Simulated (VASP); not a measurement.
Enthalpies of C started in several structure types, each of which keeps its space group, in meV/atom over the graphite form. Method: PBE GGA, VASP's PBE PAW potentials (set 64) (plane waves; VASP).

```tsv
P (GPa)	diamond	graphite
0	135	0
5	23	0
10	-58	0
20	-187	0
30	-291	0
45	-418	0
```

**Question.** Which of these forms is stable at each pressure?

**Answer.** The graphite form is lowest at zero pressure; diamond takes over from graphite near 6 GPa (by linear interpolation, static lattice, among these forms alone). PBE lacks the dispersion forces that hold graphite's layers together, and no correction was added: at zero pressure graphite relaxes to c = 7.93 Å, far too long. The transition pressure is thus this level's value, not a prediction to trust.

Structures that changed their space group on the way, and pressures that one of them lacks, are left out.
